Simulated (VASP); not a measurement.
Computed with PBEsol GGA, VASP's PBE PAW potentials (set 64) (plane waves; VASP 6.6.1). For the alloy's cell: Settings: 400 eV cut-off, 4×4×8 Γ-centred mesh, tetrahedra with Blöchl corrections, potentials Zn Se S.

```
end member          E (eV/atom)  V (Å³/atom)  gap (eV)
------------------  -----------  -----------  --------
ZnS (zinc blende)       -3.7936        19.20      2.09
ZnSe (zinc blende)      -3.3859        22.36      1.24
```

An ordered cell with a fraction 0.50 of the second end member relaxes to

```yaml
crystal:
  lattice:
    - [-0.00152, 5.49723, 5.49146]
    - [5.49527, 0.00044, 5.48950]
    - [2.74786, 2.74786, 0.00000]
  atoms:
    - { symbol: Zn, position: [0.98853, 0.00386, 0.00761] }
    - { symbol: Zn, position: [0.98853, 0.50386, 0.00761] }
    - { symbol: Zn, position: [0.51113, 0.99632, 0.99255] }
    - { symbol: Zn, position: [0.51113, 0.49632, 0.99255] }
    - { symbol: Se, position: [0.12671, 0.12439, 0.24890] }
    - { symbol: Se, position: [0.12671, 0.62439, 0.24890] }
    - { symbol: S, position: [0.62363, 0.12543, 0.25094] }
    - { symbol: S, position: [0.62363, 0.62543, 0.25094] }
```

Problem. Estimate the mixing energy, the deviation from a linear volume and the gap.

Solution. Its energy is -3.5768 eV/atom, so the mixing energy is 13 meV/atom. The volume of 20.73 Å³/atom lies -0.2 % from the linear mean. The cell is gapped, 1.43 eV.
